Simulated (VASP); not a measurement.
These are LDA (Ceperley-Alder, Perdew-Zunger), VASP's LDA PAW potentials (set 64) (plane waves; VASP) values and carry that method's errors.

A VASP calculation is set up with these files.

### POSCAR
```
GaN
1
    3.2516676531     0.0000000000     0.0000000000
    0.0000000000     3.2516676531     0.0000000000
    0.0000000000     0.0000000000     4.3559246900
Ga N
2 2
Direct
  0.0000000000   0.0000000000   0.0000000000
  0.5000000000   0.5000000000   0.5000000000
  0.5000000000   0.0000000000   0.2500000000
  0.0000000000   0.5000000000   0.7500000000
```

**INCAR**
```
ALGO=Normal
EDIFF=1E-6
EDIFFG=-0.01
ENCUT=620
IBRION=2
ISIF=3
ISMEAR=0
LASPH=.True.
LATTICE_CONSTRAINTS=.FALSE. .FALSE. .TRUE.
LCHARG=.False.
LMAXMIX=4
LREAL=.False.
LWAVE=.False.
NELM=100
NSW=30
PREC=Accurate
SIGMA=0.05
SYSTEM=GaN
```

File KPOINTS:
```
K-points
0
Gamma
 7 7 5
0 0 0
```

POTCAR, in this order: Ga_d N (LDA.64 set). Program: vasp_std.

Output of the run:

OSZICAR:
```
       N       E                     dE             d eps       ncg     rms          rms(c)
DAV:   1     0.282500938083E+03    0.28250E+03   -0.20745E+04  1464   0.332E+03
DAV:   2     0.542182981907E+01   -0.27708E+03   -0.26805E+03  1434   0.555E+02
DAV:   3    -0.303183104236E+02   -0.35740E+02   -0.34823E+02  1530   0.158E+02
DAV:   4    -0.317916130091E+02   -0.14733E+01   -0.14689E+01  1730   0.328E+01
DAV:   5    -0.318179824546E+02   -0.26369E-01   -0.26362E-01  1516   0.415E+00    0.105E+01
DAV:   6    -0.278459052485E+02    0.39721E+01   -0.15312E+01  2414   0.582E+01    0.317E+00
DAV:   7    -0.278811566382E+02   -0.35251E-01   -0.13847E+00  1392   0.989E+00    0.252E+00
DAV:   8    -0.278462540930E+02    0.34903E-01   -0.35024E-01  2254   0.728E+00    0.108E+00
DAV:   9    -0.278211288186E+02    0.25125E-01   -0.11369E-01  2248   0.547E+00    0.333E-01
DAV:  10    -0.278222779639E+02   -0.11491E-02   -0.62897E-03  1576   0.852E-01    0.156E-01
DAV:  11    -0.278217461533E+02    0.53181E-03   -0.27102E-03  2132   0.983E-01    0.402E-02
DAV:  12    -0.278217754729E+02   -0.29320E-04   -0.29834E-04  1362   0.124E-01    0.470E-02
DAV:  13    -0.278218065326E+02   -0.31060E-04   -0.42052E-05  2044   0.737E-02    0.772E-02
DAV:  14    -0.278217687399E+02    0.37793E-04   -0.36196E-04  2284   0.235E-01    0.346E-02
DAV:  15    -0.278217919707E+02   -0.23231E-04   -0.60583E-05  2202   0.916E-02    0.628E-02
DAV:  16    -0.278217755302E+02    0.16440E-04   -0.17498E-05  2004   0.514E-02    0.445E-02
DAV:  17    -0.278217628174E+02    0.12713E-04   -0.29684E-05  1804   0.621E-02    0.126E-02
DAV:  18    -0.278217622049E+02    0.61242E-06   -0.99431E-06  1996   0.261E-02
   1 F= -.27821762E+02 E0= -.27821762E+02  d E =-.278218E+02
       N       E                     dE             d eps       ncg     rms          rms(c)
DAV:   1    -0.278575562444E+02   -0.35793E-01   -0.66534E-01  1752   0.149E+01    0.120E+00
DAV:   2    -0.278347975625E+02    0.22759E-01   -0.88670E-02  1662   0.652E+00    0.604E-01
DAV:   3    -0.278266231013E+02    0.81745E-02   -0.13928E-02  2178   0.256E+00    0.149E-01
DAV:   4    -0.278260937850E+02    0.52932E-03   -0.39250E-03  1438   0.591E-01    0.511E-02
DAV:   5    -0.278260397736E+02    0.54011E-04   -0.25717E-04  1694   0.179E-01    0.278E-02
DAV:   6    -0.278260440628E+02   -0.42891E-05   -0.77993E-05  1948   0.794E-02    0.154E-02
DAV:   7    -0.278260371241E+02    0.69387E-05   -0.28910E-05  1698   0.474E-02    0.476E-03
DAV:   8    -0.278260372711E+02   -0.14709E-06   -0.18655E-06  1268   0.137E-02
   2 F= -.27826037E+02 E0= -.27826037E+02  d E =-.427507E-02
       N       E                     dE             d eps       ncg     rms          rms(c)
DAV:   1    -0.278277211188E+02   -0.16840E-02   -0.32110E-02  1768   0.329E+00    0.261E-01
DAV:   2    -0.278266290260E+02    0.10921E-02   -0.42385E-03  1702   0.143E+00    0.132E-01
DAV:   3    -0.278262351307E+02    0.39390E-03   -0.66109E-04  2178   0.575E-01    0.320E-02
DAV:   4    -0.278262099388E+02    0.25192E-04   -0.19496E-04  1434   0.133E-01    0.112E-02
DAV:   5    -0.278262076840E+02    0.22547E-05   -0.11903E-05  1668   0.383E-02    0.653E-03
DAV:   6    -0.278262079381E+02   -0.25406E-06   -0.38680E-06  1226   0.173E-02
   3 F= -.27826208E+02 E0= -.27826208E+02  d E =-.444573E-02
```

### OUTCAR
```
------------------------ aborting loop because EDIFF is reached ----------------------------------------
  FORCE on cell =-STRESS in cart. coord.  units (eV):
  Direction    XX          YY          ZZ          XY          YZ          ZX
  --------------------------------------------------------------------------------------
  Total       -2.1056994     -2.1056994      0.0079833      0.0000000      0.0000000      0.0000000
  in kB      -74.0879066    -74.0879066      0.2808879      0.0000000      0.0000000      0.0000000
  external PRESSURE =     -49.2983084 kB  Pullay stress =       0.0000000 kB
  volume of cell :       45.54
      direct lattice vectors                 reciprocal lattice vectors
     3.251667653  0.000000000  0.000000000     0.307534504  0.000000000  0.000000000
     0.000000000  3.251667653  0.000000000     0.000000000  0.307534504  0.000000000
     0.000000000  0.000000000  4.306726965     0.000000000  0.000000000  0.232194891
  FREE ENERGIE OF THE ION-ELECTRON SYSTEM (eV)
  ---------------------------------------------------
  free  energy   TOTEN  =       -27.8262079381 eV

  energy  without entropy=      -27.8262079381  energy(sigma->0) =      -27.82620794

 reached required accuracy - stopping structural energy minimisation
```
(Selected blocks of OUTCAR.)

### CONTCAR
```
GaN
   1.00000000000000
     3.2516676531000002    0.0000000000000000    0.0000000000000000
     0.0000000000000000    3.2516676531000002    0.0000000000000000
     0.0000000000000000    0.0000000000000000    4.3067269653868587
  Ga              N
     2     2
Direct
     0.0000000000000000    0.0000000000000000    0.0000000000000000
     0.5000000000000000    0.5000000000000000    0.5000000000000000
     0.5000000000000000    0.0000000000000000    0.2500000000000000
     0.0000000000000000    0.5000000000000000    0.7500000000000000
```

The compound is GaN in the zinc blende structure, a metastable form; wurtzite is the usual one. This cell is a film held at an in-plane strain of +3 % and +3 %. Symmetry was kept, so distortions that lower it aren't found.
